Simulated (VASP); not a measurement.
# Al49N48 (a cell with a defect) in VASP: settings compared

Al49N48 (a cell with a defect) is run at these levels: PBEsol, LDA; tasks: single point.

Program: VASP 6.6.1. These are calculated values, not measurements. Logs are shortened: lines on timing, memory, paths and dates and some standing lists are left out, and cuts for length are marked.

## Step 1: The cell of the first run

The cell holds a defect, 97 atoms: a = 9.341 Å, b = 10.787 Å, c = 9.967 Å, α = 90.00°, β = 90.00°, γ = 90.00°.

## Step 2: Single point, PBEsol

INCAR

```
PREC = Accurate
ENCUT = 520
EDIFF = 1E-7
ISMEAR = -1
SIGMA = 0.05
LREAL = Auto
LASPH = T
NELM = 100
ALGO = Normal
ISIF = 2
LWAVE = F
LCHARG = T
GGA = PS
LELF = T
LVHAR = T
NELECT = 388.0
ISYM = 0
NBANDS = 248
```

KPOINTS

```
Automatic mesh
0
Gamma
  1 1 1
  0.25 0.25 0.25
```

POSCAR

```
Al49N48
1.0
    9.3414480000      0.0000000000      0.0000000000
    0.0000000000     10.7865750000      0.0000000000
    0.0000000000      0.0000000000      9.9670570000
Al N
49 48
Direct
    0.1666850000      0.0869720000      0.2492470000
    0.1625660000      0.0834440000      0.7497200000
    0.9986800000      0.3364890000      0.2505260000
    0.0021420000      0.3345770000      0.7462010000
    0.4993220000      0.0837150000      0.2498890000
    0.4978150000      0.0810020000      0.7452660000
    0.3328510000      0.3344560000      0.2415070000
    0.3427110000      0.3278270000      0.7406990000
    0.1651930000      0.5843080000      0.2511510000
    0.1712270000      0.5821890000      0.7468040000
    0.0009530000      0.8343940000      0.2506670000
    0.0032720000      0.8298210000      0.7496740000
    0.8335500000      0.0837570000      0.2515310000
    0.8454120000      0.0735360000      0.7506100000
    0.6691400000      0.3309530000      0.2338490000
    0.6748030000      0.2947460000      0.7607490000
    0.4963120000      0.5871610000      0.2354930000
    0.4880700000      0.6174390000      0.7802870000
    0.3313530000      0.8367780000      0.2524420000
    0.3288180000      0.8411500000      0.7482600000
    0.8354790000      0.5853250000      0.2458450000
    0.8403180000      0.5906540000      0.7570030000
    0.6666530000      0.8339480000      0.2538780000
    0.6710850000      0.8411750000      0.7508510000
    0.9973880000      0.1689690000      0.4971150000
    0.0012590000      0.1699540000      0.0006360000
    0.3349200000      0.1690510000      0.4997870000
    0.3351040000      0.1690340000      0.9950740000
    0.1664620000      0.4168070000      0.4954420000
    0.1697580000      0.4184040000      0.9954030000
    0.0008060000      0.6674160000      0.4976150000
    0.0029300000      0.6680360000      0.0006280000
    0.6642340000      0.1667530000      0.4998910000
    0.6678980000      0.1598970000      0.0006130000
    0.5067060000      0.4094360000      0.4721550000
    0.5029310000      0.4233790000      0.9874920000
    0.3331850000      0.6676770000      0.4960710000
    0.3239500000      0.6759900000      0.0068450000
    0.1653340000      0.9204030000      0.4990400000
    0.1656400000      0.9208880000      0.0007770000
    0.8182820000      0.4230780000      0.4937320000
    0.8365380000      0.4173470000      0.9955410000
    0.6616800000      0.6516130000      0.4967490000
    0.6714840000      0.6751540000      0.0048210000
    0.5006490000      0.9148890000      0.4996120000
    0.4994310000      0.9186070000      0.0005960000
    0.8327130000      0.9139440000      0.4991790000
    0.8364050000      0.9179510000      0.0028010000
    0.6207760000      0.4834020000      0.6637250000
    0.9991040000      0.1697860000      0.1909600000
    0.9996360000      0.1688640000      0.6887480000
    0.3338960000      0.1670980000      0.1856320000
    0.3262860000      0.1576430000      0.6897700000
    0.1656060000      0.4188200000      0.1862560000
    0.1718880000      0.4157960000      0.6870710000
    0.0019770000      0.6691360000      0.1885900000
    0.0040530000      0.6640210000      0.6895380000
    0.6667770000      0.1611520000      0.1863110000
    0.6787200000      0.1396740000      0.6902160000
    0.5003670000      0.4173610000      0.1812420000
    0.5167560000      0.3345860000      0.6515700000
    0.3246150000      0.6728360000      0.1916840000
    0.3278460000      0.6769620000      0.6895470000
    0.1656080000      0.9203470000      0.1908030000
    0.1622220000      0.9188770000      0.6898100000
    0.8356870000      0.4191650000      0.1837560000
    0.8229910000      0.4149510000      0.6974000000
    0.6699180000      0.6700220000      0.1917460000
    0.6737470000      0.6769000000      0.6993390000
    0.4993130000      0.9167680000      0.1912290000
    0.4995300000      0.9147040000      0.6904290000
    0.8341740000      0.9169940000      0.1925080000
    0.8413430000      0.9118950000      0.6895610000
    0.1657220000      0.0864880000      0.4390200000
    0.1657940000      0.0861620000      0.9405100000
    0.9950170000      0.3372170000      0.4419450000
    0.0032090000      0.3351270000      0.9366680000
    0.4987730000      0.0816210000      0.4400730000
    0.4999020000      0.0836370000      0.9369610000
    0.3286080000      0.3324970000      0.4296480000
    0.3369370000      0.3360030000      0.9333890000
    0.1658730000      0.5839360000      0.4409740000
    0.1678480000      0.5850680000      0.9376050000
    0.0015590000      0.8340520000      0.4403280000
    0.0016360000      0.8339270000      0.9407830000
    0.8331220000      0.0809500000      0.4406050000
    0.8385010000      0.0827790000      0.9410010000
    0.6743440000      0.3222220000      0.4174010000
    0.6700040000      0.3275260000      0.9446220000
    0.4873730000      0.5858000000      0.4212490000
    0.4965630000      0.6004690000      0.9653510000
    0.3311270000      0.8363280000      0.4418320000
    0.3312490000      0.8388290000      0.9394280000
    0.8402200000      0.5877510000      0.4323240000
    0.8348190000      0.5861550000      0.9438620000
    0.6656220000      0.8288230000      0.4434230000
    0.6686780000      0.8399420000      0.9422600000
```

Potentials or basis: VASP PAW PBE potentials, release 64 (Al, N).

Run with:

```sh
cat potpaw_PBE.64/Al/POTCAR potpaw_PBE.64/N/POTCAR > POTCAR
mpirun -np 1 vasp_std > vasp.out
```

OUTCAR:

```text
PREC = Accurate
   ENCUT = 520
   EDIFF = 1E-7
   ISMEAR = -1
   LREAL = Auto
   LASPH = T
   NELM = 100
   ISIF = 2
   GGA = PS
   NELECT = 388.0
   ISYM = 0

 ion  position               nearest neighbor table
   1  0.167  0.087  0.249-  64 1.89  74 1.89  50 1.89  52 1.89  26 3.05  40 3.06  25 3.06  39 3.07
                            27 3.08   7 3.09  19 3.11   5 3.11  28 3.11  13 3.11   3 3.12  11 3.13
   2  0.163  0.083  0.750-  53 1.83  65 1.87  51 1.88  75 1.90  14 2.96  20 3.04  39 3.06  40 3.06
                            26 3.07  28 3.07  25 3.09   4 3.10  27 3.11  12 3.11   8 3.13   6 3.13
   3  0.999  0.336  0.251-  66 1.89  50 1.89  54 1.91  76 1.91  29 3.03  25 3.05  26 3.07  15 3.08
                            42 3.08  21 3.09   9 3.09  41 3.10   1 3.12   7 3.12  30 3.13  13 3.13
   4  0.002  0.335  0.746-  51 1.88  77 1.90  55 1.91  67 1.95  25 3.06  42 3.06  29 3.06  30 3.07
                            16 3.09  26 3.10   2 3.10  10 3.10  22 3.15  14 3.17   8 3.18  41 3.19
   5  0.499  0.084  0.250-  58 1.88  70 1.89  78 1.90  52 1.90  34 3.05  46 3.06  33 3.06  27 3.07
                            45 3.08  19 3.09  28 3.11  15 3.11   1 3.11  23 3.12   7 3.12  13 3.12
   6  0.498  0.081  0.745-  71 1.88  53 1.89  59 1.89  79 1.91  16 2.84  20 3.03   8 3.03  27 3.03
                            45 3.03  33 3.04  24 3.05  28 3.07  46 3.09  34 3.12   2 3.13  14 3.25
   7  0.333  0.334  0.242-  80 1.88  52 1.89  54 1.89  60 1.90  35 2.93  30 3.03  28 3.04   1 3.09
                            29 3.10   9 3.12   5 3.12   3 3.12  17 3.12  27 3.13  36 3.14  15 3.14
   8  0.343  0.328  0.741-  61 1.85  53 1.91  81 1.92  55 1.93  27 2.95   6 3.03  36 3.06  28 3.06
                            29 3.10   2 3.13  16 3.13  30 3.16  10 3.18   4 3.18  49 3.19  35 3.21
   9  0.165  0.584  0.251-  62 1.87  56 1.88  82 1.89  54 1.90  38 3.02  29 3.03  31 3.03  37 3.04
                            32 3.06  21 3.08   3 3.09  17 3.10  11 3.10  30 3.11   7 3.12  19 3.13
  10  0.171  0.582  0.747-  63 1.87  57 1.88  55 1.89  83 1.90  18 3.00  30 3.04  37 3.06  29 3.08
                            31 3.09  22 3.09  12 3.10   4 3.10  32 3.12  38 3.13  20 3.16   8 3.18
  11  0.001  0.834  0.251-  72 1.89  56 1.89  84 1.89  64 1.89  48 3.05  31 3.05  47 3.06  39 3.06
                            32 3.07  40 3.07  19 3.09  21 3.10   9 3.10  13 3.11  23 3.12   1 3.13
  12  0.003  0.830  0.750-  73 1.85  65 1.87  57 1.89  85 1.91  22 3.00  14 3.01  20 3.04  32 3.05
                            31 3.06  39 3.08  40 3.09  47 3.10  10 3.10  24 3.11   2 3.11  48 3.11
  13  0.834  0.084  0.252-  58 1.88  86 1.88  72 1.89  50 1.90  25 3.03  34 3.05  48 3.06  33 3.07
                            47 3.07  15 3.08  26 3.09  11 3.11   1 3.11  23 3.11   5 3.12   3 3.13
  14  0.845  0.074  0.751-  59 1.82  73 1.85  51 1.87  87 1.90  16 2.87   2 2.96  24 2.99  12 3.01
                            48 3.02  47 3.04  26 3.07  25 3.08  34 3.13   4 3.17  33 3.18   6 3.25
  15  0.669  0.331  0.234-  88 1.83  66 1.89  58 1.89  60 1.91  35 2.94  34 2.97  42 2.99  36 3.07
                            13 3.08   3 3.08  41 3.10   5 3.11   7 3.14  21 3.16  33 3.19  17 3.20
  16  0.675  0.295  0.761-  59 1.81  89 1.87  61 1.88  67 2.00  49 2.31  34 2.80   6 2.84  14 2.87
                            33 2.95  42 3.08   4 3.09  36 3.10   8 3.13  41 3.29
  17  0.496  0.587  0.235-  90 1.85  62 1.90  68 1.90  60 1.91  38 2.95  44 2.98  36 3.04  35 3.04
                             9 3.10  43 3.11  23 3.11  19 3.11   7 3.12  37 3.13  21 3.17  15 3.20
  18  0.488  0.617  0.780-  91 1.86  63 1.86  69 2.02  49 2.23  38 2.80  20 2.85  44 2.89  36 2.94
                            24 2.97  10 3.00  37 3.23  43 3.28  22 3.31
  19  0.331  0.837  0.252-  62 1.87  92 1.89  70 1.89  64 1.89  38 3.00  37 3.04  39 3.04  45 3.05
                            40 3.08  11 3.09  46 3.09   5 3.09   1 3.11  17 3.11  23 3.13   9 3.13
  20  0.329  0.841  0.748-  65 1.86  63 1.87  71 1.87  93 1.91  18 2.85   6 3.03  39 3.04   2 3.04
                            12 3.04  45 3.06  40 3.07  46 3.09  38 3.13  37 3.13  10 3.16  24 3.20
  21  0.835  0.585  0.246-  94 1.86  68 1.88  56 1.89  66 1.90  44 3.01  41 3.03  32 3.04  43 3.07
                            31 3.08   9 3.08  42 3.08   3 3.09  11 3.10  23 3.11  15 3.16  17 3.17
  22  0.840  0.591  0.757-  57 1.85  95 1.86  69 1.90  67 1.99  49 2.53  32 2.98  12 3.00  42 3.02
                            44 3.07  10 3.09  31 3.10  24 3.13   4 3.15  43 3.15  41 3.19  18 3.31
  23  0.667  0.834  0.254-  68 1.87  96 1.89  72 1.90  70 1.91  44 3.02  47 3.02  45 3.03  48 3.10
                            46 3.11  17 3.11  21 3.11  13 3.11   5 3.12  43 3.12  11 3.12  19 3.13
  24  0.671  0.841  0.751-  69 1.85  73 1.87  71 1.89  97 1.91  18 2.97  14 2.99  47 3.03   6 3.05
                            48 3.06  45 3.07  46 3.08  44 3.10  12 3.11  22 3.13  20 3.20  43 3.26
  25  0.997  0.169  0.497-  86 1.89  76 1.90  74 1.90  51 1.91  13 3.03   3 3.05   4 3.06   1 3.06
[... 376 lines left out ...]
   NUPDOWN=      -1.0000    fix difference up-down
   EMIN   =  10.00;   EMAX   =-10.00  energy-range for DOS
   EFERMI =   0.00;   METHOD = LEGACY
   ISMEAR =    -1;   SIGMA  =   0.05  broadening in eV -4-tet -1-fermi 0-gaus
   EFERMI_NEDOS =   21; number of points for ismear=-14 and -15
   IALGO  =     38    algorithm
   IMIX   =      4    mixing-type and parameters
     AMIX     =   0.40;   BMIX     =  1.00
     AMIX_MAG =   1.60;   BMIX_MAG =  1.00
  volume/ion in A,a.u.               =      10.35        69.87
  Fermi-wavevector in a.u.,A,eV,Ry     =   1.192332  2.253181 19.342796  1.421655
  Thomas-Fermi vector in A             =   2.328373
   LORBIT       =      0    0 simple, 1 ext, 2 COOP (PROOUT), +10 PAW based schemes
   GGA     = PS    functional components
   LHFCALC =     F    Hartree Fock is set to
   AEXX    =    0.0000 exact exchange contribution
   IVDW    =     0    specifies the selected vdW correction
   LEPSILON=     F    determine dielectric tensor
   LRPA    =     F    only Hartree local field effects (RPA)
 non-spin polarized calculation
  energy-cutoff  :      520.00
  volume of cell :     1004.30
 maximum number of plane-waves:     27045
 NGX is ok and might be reduce to    70
   NGX = 35   NGY = 41   NGZ = 37

 number of electron     387.9999991 magnetization

 Free energy of the ion-electron system (eV)
  ---------------------------------------------------
  ext. energy  EPLUGINS =         0.00000000
  ---------------------------------------------------
  free energy    TOTEN  =      -736.09900340 eV

  energy without entropy =     -736.09900121  energy(sigma->0) =     -736.09900230

 E-fermi :  10.0259     XC(G=0): -11.1766

 val. band max:        9.3253952953   @ k =   0.2500   0.2500   0.2500
 cond. band min:      10.6930268304   @ k =   0.2500  -0.2500  -0.2500
 fundamental gap:      1.3676315351
 Fermi energy:        10.0259097249

 k-point     1 :       0.2500    0.2500    0.2500
  band No.  band energies     occupation
      1      -8.9104      2.00000
      2      -8.5541      2.00000
      3      -8.4145      2.00000
      4      -8.3853      2.00000
      5      -8.0950      2.00000
      6      -8.0454      2.00000
[... 825 lines left out ...]
    205      11.8180      0.00000
    206      11.8721      0.00000
 [bands above 206 left out]

------------------------ aborting loop because EDIFF is reached ----------------------------------------

  FORCE on cell =-STRESS in cart. coord.  units (eV):
  Direction    XX          YY          ZZ          XY          YZ          ZX
  --------------------------------------------------------------------------------------
  -------------------------------------------------------------------------------------
  Total       25.6121829     38.7650592     41.4910452     -1.1730468      3.8768480      3.4874296
  in kB       40.8594453     61.8423983     66.1911989     -1.8713767      6.1847855      5.5635414
  external PRESSURE =      56.2976809 kB  Pullay stress =       0.0000000 kB

 VOLUME and BASIS-vectors are now :
 -----------------------------------------------------------------------------
  energy-cutoff  :      520.00
  volume of cell :     1004.30
      direct lattice vectors                 reciprocal lattice vectors
     9.341448000  0.000000000  0.000000000     0.107049785  0.000000000  0.000000000
     0.000000000 10.786575000  0.000000000     0.000000000  0.092707834  0.000000000
     0.000000000  0.000000000  9.967057000     0.000000000  0.000000000  0.100330519

 POSITION                                       TOTAL-FORCE (eV/Angst)
 -----------------------------------------------------------------------------------
      1.55708      0.93813      2.48426        -0.002016     -0.003093      0.000128
      1.51860      0.90007      7.47250        -0.002434      0.010188     -0.001216
      9.32912      3.62956      2.49701         0.002066     -0.004642     -0.007806
      0.02001      3.60894      7.43743        -0.005933     -0.001009      0.000773
      4.66439      0.90300      2.49066         0.001161      0.001951     -0.010855
      4.65031      0.87373      7.42811        -0.006841      0.002116      0.002307
[... 89 lines left out ...]
      6.21787      8.94016      4.41962         0.001862     -0.014328      0.011986
      6.24642      9.06010      9.39156         0.005357     -0.008520     -0.011392
 -----------------------------------------------------------------------------------
    total drift:                               -0.023526      0.027369     -0.003584

  FREE ENERGIE OF THE ION-ELECTRON SYSTEM (eV)
  ---------------------------------------------------
  free  energy   TOTEN  =      -736.0990034018 eV

  energy  without entropy=     -736.0990012072  energy(sigma->0) =     -736.09900230
```

It took 2.1 h on 1 thread of AMD EPYC 7R13 (Zen 3), shared host; peak memory 1.2 GiB.

What came out:

```
Free energy   : -736.0990 eV
Largest force : 0.044 eV/Å
```

Forces in eV/Å, atoms in the order of the input:
```
Al  -0.002 -0.003  0.000
Al  -0.002  0.010 -0.001
Al   0.002 -0.005 -0.008
Al  -0.006 -0.001  0.001
Al   0.001  0.002 -0.011
Al  -0.007  0.002  0.002
Al   0.000  0.004 -0.016
Al  -0.006 -0.001  0.014
Al   0.010  0.001 -0.005
Al   0.014 -0.017  0.010
Al   0.001  0.009 -0.004
Al  -0.003 -0.002  0.001
Al   0.003 -0.004 -0.001
Al   0.017  0.014  0.010
Al   0.004  0.005 -0.017
Al   0.002  0.002  0.011
Al  -0.012 -0.005 -0.030
Al  -0.020  0.017 -0.003
Al  -0.001  0.002 -0.010
Al   0.009 -0.001 -0.002
Al   0.007 -0.013 -0.009
Al   0.012 -0.005 -0.010
Al   0.005  0.020 -0.017
Al  -0.014  0.000  0.015
Al   0.007 -0.011  0.009
Al  -0.001  0.011 -0.002
Al  -0.006 -0.001  0.018
Al   0.000  0.010 -0.013
Al   0.002 -0.007  0.012
Al   0.011 -0.015 -0.008
Al  -0.003  0.004  0.002
Al   0.011  0.005  0.001
Al  -0.008 -0.002  0.011
Al  -0.008 -0.018  0.000
Al  -0.029 -0.007 -0.018
Al  -0.020  0.000 -0.004
Al  -0.011  0.006  0.013
Al   0.009  0.006 -0.004
Al  -0.001  0.013  0.003
Al   0.007  0.008  0.005
Al   0.014 -0.018 -0.005
Al   0.004 -0.016 -0.001
Al   0.015  0.022 -0.002
Al  -0.013  0.011 -0.011
Al  -0.015  0.002  0.013
Al   0.016  0.001 -0.001
Al   0.007  0.004  0.005
Al  -0.016  0.002  0.014
Al   0.025  0.015  0.003
N   -0.002 -0.001  0.001
N   -0.003 -0.012 -0.001
N    0.009  0.001  0.002
N   -0.016  0.010  0.001
N    0.006  0.008 -0.004
N    0.002 -0.009 -0.010
N    0.001 -0.007  0.003
N   -0.015  0.015 -0.006
N   -0.008 -0.001  0.004
N   -0.006 -0.005 -0.020
N    0.007 -0.001  0.008
N    0.002 -0.006 -0.010
N    0.003  0.004  0.007
N   -0.003  0.020 -0.022
N    0.000 -0.005 -0.002
N    0.003  0.008 -0.011
N   -0.004  0.003  0.002
N    0.005  0.033 -0.013
N    0.001 -0.003 -0.004
N   -0.010 -0.043  0.004
N    0.000 -0.009  0.010
N    0.002 -0.027 -0.001
N    0.001 -0.005  0.009
N    0.002 -0.012 -0.013
N    0.005 -0.006  0.006
N    0.001 -0.001 -0.003
N   -0.004  0.007  0.007
N    0.000 -0.007  0.006
N    0.005  0.000 -0.002
N    0.001  0.009 -0.002
N    0.008 -0.002  0.003
N   -0.008 -0.011  0.001
N   -0.004  0.006  0.004
N   -0.007  0.019  0.001
N    0.003 -0.001  0.016
N   -0.005 -0.013 -0.003
N   -0.007 -0.007  0.006
N    0.005  0.012 -0.011
N    0.006  0.025  0.022
N    0.004  0.001  0.002
N    0.000 -0.024  0.032
N    0.025  0.005  0.016
N    0.007 -0.014  0.003
N    0.001 -0.003 -0.014
N   -0.007  0.004  0.017
N   -0.021  0.012 -0.001
N    0.002 -0.014  0.012
N    0.005 -0.009 -0.011
```

Levels at points of the mesh, in eV from the Fermi level:
| k point | band 190 | band 191 | band 192 | band 193 | band 194 | band 195 | band 196 | band 197 | band 198 | band 199 |
| --- | --- | --- | --- | --- | --- | --- | --- | --- | --- | --- |
| (0.25, 0.25, 0.25) | -4.05 | -3.98 | -3.79 | -1.16 | -0.70 | 0.74 | 0.91 | 1.11 | 1.20 | 1.30 |

Caveat: the k points lie up to 0.67 Å⁻¹ apart; the cell carries a net charge on a neutralising background, which shifts energy and pressure; the cell is charged against a uniform background, so pressure and absolute levels hang on convention; the PAW data sets were made with another functional, which shifts forces and pressure a little.

(Continued in part 2 of 2.)
